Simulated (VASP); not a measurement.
# TiSi3Ni3Sn in VASP: further runs, part 2 of 2

VASP 6.6.1. The steps go on from the part before.

### 4 Single point, PBE

Contents of INCAR:

```
SYSTEM = TiSi3Ni3Sn
ALGO = Normal ; EDIFF = 1E-6
ENCUT = 520 ; GGA = PE
ISIF = 2 ; ISMEAR = -1
LASPH = .TRUE. ; LCHARG = .FALSE.
LREAL = Auto ; LWAVE = .FALSE.
NBANDS = 82 ; NELM = 60
PREC = Accurate ; SIGMA = 0.1982
```

Contents of KPOINTS:

```
k-points
0
G
  4 4 4
  0 0 0
```

Contents of POSCAR:

```
TiSi3Ni3Sn
1.0
    6.2479670000     -0.0655450000      0.0346490000
   -0.0655450000      6.3227860000     -0.0372930000
    0.0346490000     -0.0372930000      6.4352010000
Si Ni Sn Ti
6 6 2 2
Direct
    0.5335286267      0.9408678620      0.4006162656
    0.3227484087      0.8663236701      0.7393279583
    0.8260035465      0.2509222114      0.9456354184
    0.8461187100      0.8871351783      0.6355099813
    0.2630056548      0.2381347806      0.4563603113
    0.0103465899      0.8959942325      0.9846418470
    0.9077690051      0.5972548663      0.7985385829
    0.6068043276      0.2233246100      0.1983551185
    0.4691316247      0.5551451902      0.4973007240
    0.9548988807      0.1498265276      0.2538867321
    0.1989194703      0.7910582375      0.4439102177
    0.1417766066      0.1452258667      0.7909138700
    0.9200115017      0.4691156063      0.3919425502
    0.3400760711      0.4676902523      0.9948034578
    0.5635385303      0.8441612481      0.0152685231
    0.6115856642      0.2263451484      0.5918069600
```

Potentials or basis: VASP PAW PBE potentials, release 64 (Si, Ni, Sn_d, Ti_sv).

Started as:

```sh
> cat potpaw_PBE.64/Si/POTCAR potpaw_PBE.64/Ni/POTCAR potpaw_PBE.64/Sn_d/POTCAR potpaw_PBE.64/Ti_sv/POTCAR > POTCAR
> mpirun -np 1 vasp_std > vasp.out
```

OUTCAR:

```text
SYSTEM = TiSi3Ni3Sn
   EDIFF = 1E-6
   ENCUT = 520
   GGA = PE
   ISIF = 2
   ISMEAR = -1
   LASPH = .TRUE.
   LREAL = Auto
   NELM = 60
   PREC = Accurate

 ion  position               nearest neighbor table
   1  0.534  0.941  0.401-  16 2.22   8 2.26  11 2.29   4 2.51   9 2.55  15 2.55   5 2.57   2 2.58
                            10 3.07
   2  0.323  0.866  0.739-  11 2.11  12 2.14  15 2.35   6 2.51   1 2.58   9 2.67   5 3.02  14 3.03
                            16 3.03   4 3.07   7 3.09
   3  0.826  0.251  0.946-   8 2.12  10 2.25  12 2.31   7 2.44   6 2.56  16 2.66   4 3.03  13 3.23
                            14 3.37
   4  0.846  0.887  0.636-   7 2.17   6 2.48   1 2.51  11 2.59  12 2.64  16 2.64  15 3.01   3 3.03
                            10 3.04   2 3.07  13 3.10
   5  0.263  0.238  0.456-  12 2.35  16 2.36   9 2.37  10 2.39   1 2.57  13 2.66   8 2.70  11 2.85
                             2 3.02  14 3.35
   6  0.010  0.896  0.985-  12 2.16   7 2.31  10 2.38   4 2.48   2 2.51   3 2.56  15 2.81  14 3.44

   7  0.908  0.597  0.799-   4 2.17   6 2.31   3 2.44  13 2.73   2 3.09  14 3.12
   8  0.607  0.223  0.198-   3 2.12   1 2.26  10 2.27  16 2.53  14 2.66  15 2.67   5 2.70  13 2.77
                             9 2.96
   9  0.469  0.555  0.497-  11 2.31  16 2.37   5 2.37   1 2.55   2 2.67  13 2.95   8 2.96  14 3.34
[... 241 lines left out ...]
      5     -24.8472      2.00000
      6     -24.6344      2.00000
[... 1981 lines left out ...]
     79      10.6371      0.00003
     80      10.7013      0.00002

 [... further k-points ...]

 [bands above 80 left out]

------------------------ aborting loop because EDIFF is reached ----------------------------------------

  FORCE on cell =-STRESS in cart. coord.  units (eV):
  Direction    XX          YY          ZZ          XY          YZ          ZX
  --------------------------------------------------------------------------------------
  -------------------------------------------------------------------------------------
  Total        7.4068873     12.2466585      8.8661583     -3.5413091      2.3372445      4.1763463
  in kB       46.6886970     77.1957915     55.8870899    -22.3223468     14.7326258     26.3252509
  external PRESSURE =      59.9238595 kB  Pullay stress =       0.0000000 kB

 VOLUME and BASIS-vectors are now :
 -----------------------------------------------------------------------------
  energy-cutoff  :      520.00
  volume of cell :      254.18
      direct lattice vectors                 reciprocal lattice vectors
     6.247967000 -0.065545000  0.034649000     0.160074144  0.001654378 -0.000852299
    -0.065545000  6.322786000 -0.037293000     0.001654378  0.158180633  0.000907774
     0.034649000 -0.037293000  6.435201000    -0.000852299  0.000907774  0.155405151

 POSITION                                       TOTAL-FORCE (eV/Angst)
 -----------------------------------------------------------------------------------
      3.28568      5.89900      2.56144        -0.591076     -3.073780     -1.636119
      1.98536      5.42885      4.73660         0.692504     -1.055334     -0.367976
      5.17716      1.49712      6.10462         0.391807      0.456200     -1.417846
      5.25039      5.53001      4.08587         0.044415      0.909066     -0.698091
      1.64345      1.47142      2.93700        -0.662590     -0.588457     -1.203688
      0.04003      5.62778      6.30331        -0.146511     -1.407160      1.966597
[... 8 lines left out ...]
      3.46617      5.29994      0.08630         1.939461      0.512759      0.619831
      3.82684      1.36898      3.82115         1.919814      1.106575      4.473669
 -----------------------------------------------------------------------------------
    total drift:                               -0.004179      0.016128      0.011256

  FREE ENERGIE OF THE ION-ELECTRON SYSTEM (eV)
  ---------------------------------------------------
  free  energy   TOTEN  =       -87.2997418892 eV

  energy  without entropy=      -85.9432075783  energy(sigma->0) =      -86.62147473
```

stdout:

```text
POSCAR found type information on POSCAR SiNiSnTi
 POSCAR found :  4 types and      16 ions
 scaLAPACK will be used
 LDA part: xc-table for (Slater+PW92), standard interpolation
 POSCAR, INCAR and KPOINTS ok, starting setup
 FFT: planning ... GRIDC
 FFT: planning ... GRID_SOFT
 FFT: planning ... GRID
 WAVECAR not read
 entering main loop
```

Run time: 38 min. Hardware: 1 thread of Oxide Virtual Turin-like, shared host; peak memory 0.56 GiB.

Results:

```yaml
Free_energy: -87.2997 eV
Pressure: 6.0 GPa
Largest_force: 4.992 eV/Å
Band_gap_on_the_k_mesh: zero (bands 68 and 69 overlap by 0.20 eV)
```

Forces in eV/Å, atoms in the order of the input:
```
Si  -0.591 -3.074 -1.636
Si   0.693 -1.055 -0.368
Si   0.392  0.456 -1.418
Si   0.044  0.909 -0.698
Si  -0.663 -0.588 -1.204
Si  -0.147 -1.407  1.967
Ni  -0.121 -1.110  0.295
Ni  -2.735  0.874  0.478
Ni   0.756  0.383 -0.491
Ni   2.108 -4.326 -0.313
Ni  -2.302  0.652 -1.741
Ni  -0.077  2.543 -0.527
Sn  -0.696  4.623  0.971
Sn  -0.521 -0.499 -0.408
Ti   1.939  0.513  0.620
Ti   1.920  1.107  4.474
```

Stress tensor (GPa, compression positive):
```
 4.67 -2.23  2.63
-2.23  7.72  1.47
 2.63  1.47  5.59
```

Caveat: the atoms stand as in a frame of molecular dynamics; spin-orbit coupling is left out, which moves the levels of the heavy elements.

### 5 The runs side by side

| task | cell | k mesh | smearing | gap on the mesh (eV) | pressure (GPa) | largest force (eV/Å) |
| --- | --- | --- | --- | --- | --- | --- |
| single point | as given, atomic positions A | 4 × 4 × 4 | fermi-dirac 0.143 eV | none | -3.5 | 2.04 |
| molecular dynamics | as given, atomic positions B | 1 × 1 × 1, shifted | fermi-dirac 0.05 eV | - | - | - |
| single point | as given, atomic positions C | 4 × 4 × 4 | fermi-dirac 0.1982 eV | none | 6.0 | 4.99 |

Alike in all rows: level PBE; potentials or basis VASP PAW PBE potentials, release 64 (Si, Ni, Sn_d, Ti_sv); no spin polarisation; cutoff (eV) 520.

Caveats: some runs use coarse meshes; spin-orbit coupling is left out, which moves the levels of the heavy elements; the atoms stand as in a frame of molecular dynamics (at least some runs).

Absolute energies hang on the potentials; compare differences alone.
